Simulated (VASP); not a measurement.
Data:

```xyz
6
Lattice="-3.3516 4.7426 2.9470 3.3516 -4.7426 2.9470 3.3516 4.7426 -2.9470" Properties=species:S:1:pos:R:3 pbc="T T T"
Si    -0.0207     0.0114     4.4320
Si     0.0204     0.0363     1.4852
Se     1.2260    -1.2279     2.9347
Se     2.1965     5.8308     0.0148
Se     1.2830     1.2847    -0.0098
Se     1.9981     3.5500     2.9310
```

Computed with PBE GGA, VASP's PBE PAW potentials (set 64) (plane waves; VASP 6.6.1). Run with 300 eV cut-off, 3×3×3 Γ-centred mesh, Gaussian smearing of 0.010 eV, potentials Si Se.

### Question
Predict the energy per atom (σ→0), pressure.

### Answer

```yaml
energy per atom (σ→0): -4.522 eV/atom
pressure: 2.67 GPa
```

The absolute energy has meaning only against runs of the same code, potentials and settings.

The structure comes from a computed database's SiSe2 entry; how it stands against other phases isn't given here. The cell was not relaxed at this level, atoms are displaced from their ideal sites. The k-mesh is coarse (spacing up to 0.47 per Å, 2π included), so the numbers may not be converged in it.
